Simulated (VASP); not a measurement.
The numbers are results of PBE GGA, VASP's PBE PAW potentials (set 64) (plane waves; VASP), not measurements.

Gaps are without spin-orbit coupling.

Order these relaxed crystals by band gap, smallest first: Li3N, P6/mmm (191); BaF2, Fm-3m (225); NaBr, Fm-3m (225); GeO2, P3_221 (154).

Li3N, P6/mmm (191) (1.07 eV), GeO2, P3_221 (154) (3.22 eV), NaBr, Fm-3m (225) (4.09 eV), BaF2, Fm-3m (225) (6.57 eV)
